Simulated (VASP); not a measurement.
These are r2SCAN meta-GGA, VASP's PBE PAW potentials (set 64) (plane waves; VASP) values and carry that method's errors.

Input for VASP

File POSCAR:
```
MnSb
1
    0.0000000000     3.2100670000     3.2100670000
    3.2100670000     0.0000000000     3.2100670000
    3.2100670000     3.2100670000     0.0000000000
Mn Sb
1 1
Direct
  0.0000000000   0.0000000000   0.0000000000
  0.2500000000   0.2500000000   0.2500000000
```

File KPOINTS:
```
Automatic mesh
0
Gamma
9 9 9
0 0 0
```

### INCAR
```
IBRION=2
LORBIT=10
METAGGA=R2SCAN
LASPH=T
LMAXMIX=4
LREAL=F   # projection in real space or not
EDIFFG=-0.01   # ionic stop
EDIFF=1E-6   # SCF stop (eV)
ISIF=3   # ions, shape and volume
ALGO=Normal   # blocked Davidson
SIGMA=0.1   # width (eV)
ISMEAR=1   # Methfessel-Paxton
LMIXTAU=T
PREC=Accurate
NELM=100   # most electronic steps
MAGMOM=4.0 0.0
LWAVE=F
NSW=60
ISPIN=2
LCHARG=F
ENCUT=400   # plane-wave cut-off (eV)
SYSTEM=MnSb
```

POTCAR, in this order: Mn_pv Sb (PBE.64 set). Program: vasp_std.

What VASP printed:

### OUTCAR
```
 ion  position               nearest neighbor table
   1  0.000  0.000  0.000-   2 2.78   2 2.78   2 2.78   2 2.78
   2  0.250  0.250  0.250-   1 2.78   1 2.78   1 2.78   1 2.78
  LATTYP: Found a face centered cubic cell.
 ALAT       =     6.4201340000
 Subroutine PRICEL returns:
 Original cell was already a primitive cell.
 Subroutine GETGRP returns: Found 24 space group operations
The static configuration has the point symmetry T_d .
The dynamic configuration has the point symmetry T_d .
The overall configuration has the point symmetry T_d .
 Subroutine INISYM returns: Found 24 space group operations
 Subroutine IBZKPT returns following result:
 Found     35 irreducible k-points:

 Following reciprocal coordinates:
            Coordinates               Weight
  0.000000  0.000000  0.000000      1.000000
  0.111111  0.000000  0.000000      8.000000
  0.222222  0.000000  0.000000      8.000000
  0.333333  0.000000  0.000000      8.000000
  0.444444  0.000000  0.000000      8.000000
  0.111111  0.111111  0.000000      6.000000
  0.222222  0.111111  0.000000     24.000000
  0.333333  0.111111  0.000000     24.000000
  0.444444  0.111111  0.000000     24.000000
 -0.444444  0.111111  0.000000     24.000000
 -0.333333  0.111111  0.000000     24.000000
 -0.222222  0.111111  0.000000     24.000000
 -0.111111  0.111111  0.000000     12.000000
  0.222222  0.222222  0.000000      6.000000
  0.333333  0.222222  0.000000     24.000000
  0.444444  0.222222  0.000000     24.000000
 -0.444444  0.222222  0.000000     24.000000
 -0.333333  0.222222  0.000000     24.000000
 -0.222222  0.222222  0.000000     12.000000
  0.333333  0.333333  0.000000      6.000000
  0.444444  0.333333  0.000000     24.000000
 -0.444444  0.333333  0.000000     24.000000
 -0.333333  0.333333  0.000000     12.000000
...
```

OSZICAR:
```
       N       E                     dE             d eps       ncg     rms          rms(c)
DAV:   1     0.438709008028E+02    0.43871E+02   -0.91804E+03  2628   0.910E+02
DAV:   2    -0.412945605397E+02   -0.85165E+02   -0.80684E+02  2240   0.234E+02
DAV:   3    -0.441858859756E+02   -0.28913E+01   -0.28789E+01  2597   0.506E+01
DAV:   4    -0.442253420515E+02   -0.39456E-01   -0.39454E-01  2433   0.594E+00
DAV:   5    -0.442266600532E+02   -0.13180E-02   -0.13180E-02  2766   0.109E+00    0.101E+01
DAV:   6    -0.416443359683E+02    0.25823E+01   -0.19089E+01  2107   0.600E+01    0.175E+01
DAV:   7    -0.399476048479E+02    0.16967E+01   -0.49879E+00  2100   0.326E+01    0.579E+00
DAV:   8    -0.402365111708E+02   -0.28891E+00   -0.46449E-01  2198   0.591E+00    0.309E+00
DAV:   9    -0.401878698970E+02    0.48641E-01   -0.32063E-01  2177   0.581E+00    0.263E+00
DAV:  10    -0.402607725611E+02   -0.72903E-01   -0.11201E-01  2163   0.365E+00    0.773E-01
DAV:  11    -0.402670897775E+02   -0.63172E-02   -0.50124E-03  2556   0.602E-01    0.413E-01
DAV:  12    -0.402692426561E+02   -0.21529E-02   -0.12376E-03  2261   0.327E-01    0.192E-01
DAV:  13    -0.402696397609E+02   -0.39710E-03   -0.63501E-04  2401   0.236E-01    0.409E-02
DAV:  14    -0.402696683549E+02   -0.28594E-04   -0.85910E-05  2289   0.770E-02    0.334E-02
DAV:  15    -0.402696906888E+02   -0.22334E-04   -0.91231E-06  2373   0.294E-02    0.178E-02
DAV:  16    -0.402696858087E+02    0.48801E-05   -0.51964E-06  2310   0.206E-02    0.266E-03
DAV:  17    -0.402696854179E+02    0.39074E-06   -0.53354E-07  1631   0.753E-03
   1 F= -.40269685E+02 E0= -.40269788E+02  d E =-.402697E+02  mag=     4.0000
       N       E                     dE             d eps       ncg     rms          rms(c)
DAV:   1    -0.448230539127E+02   -0.45534E+01   -0.56547E+01  2163   0.105E+02    0.204E+01
DAV:   2    -0.417187403187E+02    0.31043E+01   -0.26171E+01  2176   0.705E+01    0.173E+01
DAV:   3    -0.402640379756E+02    0.14547E+01   -0.91646E+00  2142   0.441E+01    0.901E+00
DAV:   4    -0.403530619839E+02   -0.89024E-01   -0.11871E+00  2177   0.107E+01    0.367E+00
DAV:   5    -0.403612221584E+02   -0.81602E-02   -0.34343E-01  2135   0.653E+00    0.141E+00
DAV:   6    -0.403602746019E+02    0.94756E-03   -0.36851E-02  2212   0.145E+00    0.874E-01
DAV:   7    -0.403587390421E+02    0.15356E-02   -0.31757E-03  2387   0.472E-01    0.401E-01
DAV:   8    -0.403587222328E+02    0.16809E-04   -0.22834E-03  2240   0.606E-01    0.130E-01
DAV:   9    -0.403587847394E+02   -0.62507E-04   -0.12614E-04  2401   0.117E-01    0.864E-02
DAV:  10    -0.403588600647E+02   -0.75325E-04   -0.98270E-05  2345   0.114E-01    0.416E-02
DAV:  11    -0.403588535387E+02    0.65261E-05   -0.18193E-05  2205   0.487E-02    0.151E-02
DAV:  12    -0.403588538230E+02   -0.28433E-06   -0.12222E-06  1913   0.111E-02
   2 F= -.40358854E+02 E0= -.40359060E+02  d E =-.891684E-01  mag=     4.0002
       N       E                     dE             d eps       ncg     rms          rms(c)
DAV:   1    -0.404010901322E+02   -0.42237E-01   -0.53447E-01  2100   0.110E+01    0.207E+00
DAV:   2    -0.403687568175E+02    0.32333E-01   -0.22948E-01  2100   0.773E+00    0.226E+00
DAV:   3    -0.403608719355E+02    0.78849E-02   -0.20241E-02  2114   0.223E+00    0.356E-01
DAV:   4    -0.403600980276E+02    0.77391E-03   -0.24486E-03  2331   0.517E-01    0.176E-01
DAV:   5    -0.403597629130E+02    0.33511E-03   -0.13190E-03  2135   0.242E-01    0.562E-02
DAV:   6    -0.403597670266E+02   -0.41137E-05   -0.47487E-05  2170   0.736E-02    0.455E-02
DAV:   7    -0.403598014018E+02   -0.34375E-04   -0.17308E-05  2310   0.456E-02    0.194E-02
DAV:   8    -0.403598201775E+02   -0.18776E-04   -0.26135E-06  2125   0.196E-02    0.399E-03
DAV:   9    -0.403598211173E+02   -0.93982E-06   -0.40697E-07  1344   0.653E-03
   3 F= -.40359821E+02 E0= -.40360015E+02  d E =-.901357E-01  mag=     4.0000
```

File OUTCAR:
```
------------------------ aborting loop because EDIFF is reached ----------------------------------------
  FORCE on cell =-STRESS in cart. coord.  units (eV):
  Direction    XX          YY          ZZ          XY          YZ          ZX
  --------------------------------------------------------------------------------------
  Total        0.0029228      0.0029228      0.0029228      0.0000000      0.0000000     -0.0000000
  in kB        0.0787070      0.0787070      0.0787070      0.0000000      0.0000000     -0.0000000
  external PRESSURE =       0.0787070 kB  Pullay stress =       0.0000000 kB
  volume of cell :       59.50
      direct lattice vectors                 reciprocal lattice vectors
     0.000000000  3.098543502  3.098543502    -0.161366139  0.161366139  0.161366139
     3.098543502 -0.000000000  3.098543502     0.161366139 -0.161366139  0.161366139
     3.098543502  3.098543502 -0.000000000     0.161366139  0.161366139 -0.161366139
 POSITION                                       TOTAL-FORCE (eV/Angst)
 -----------------------------------------------------------------------------------
      0.00000      0.00000      0.00000         0.000000      0.000000      0.000000
      1.54927      1.54927      1.54927        -0.000000     -0.000000     -0.000000
 -----------------------------------------------------------------------------------
    total drift:                                0.000012      0.000012      0.000012
  FREE ENERGIE OF THE ION-ELECTRON SYSTEM (eV)
  ---------------------------------------------------
  free  energy   TOTEN  =       -40.3598211173 eV

  energy  without entropy=      -40.3604038024  energy(sigma->0) =      -40.36001535

 total charge

# of ion       s       p       d       tot
------------------------------------------
    1        0.339   6.197   4.876  11.412
    2        1.123   1.370   0.021   2.514
--------------------------------------------------
tot          1.462   7.567   4.897  13.925

 magnetization (x)

# of ion       s       p       d       tot
------------------------------------------
    1        0.068   0.034   4.023   4.124
    2       -0.006  -0.284   0.011  -0.279
--------------------------------------------------
tot          0.062  -0.251   4.033   3.845

 reached required accuracy - stopping structural energy minimisation
```
(Selected blocks of OUTCAR.)

### CONTCAR
```
MnSb
   1.00000000000000
     0.0000000000000000    3.0985435024298664    3.0985435024298664
     3.0985435024298664   -0.0000000000000000    3.0985435024298664
     3.0985435024298664    3.0985435024298664   -0.0000000000000000
  Mn              Sb
     1     1
Direct
     0.0000000000000000    0.0000000000000000    0.0000000000000000
     0.2500000000000000    0.2500000000000000    0.2500000000000000
```

Energy and stress use the plane-wave basis of the starting cell. The moments were started parallel, and other spin orders were not tried in this run.

The structure was generated: MnSb was put into the zinc blende type (F-43m), which need not be its known phase. This run relaxes it. Symmetry was kept, so distortions that lower it aren't found.
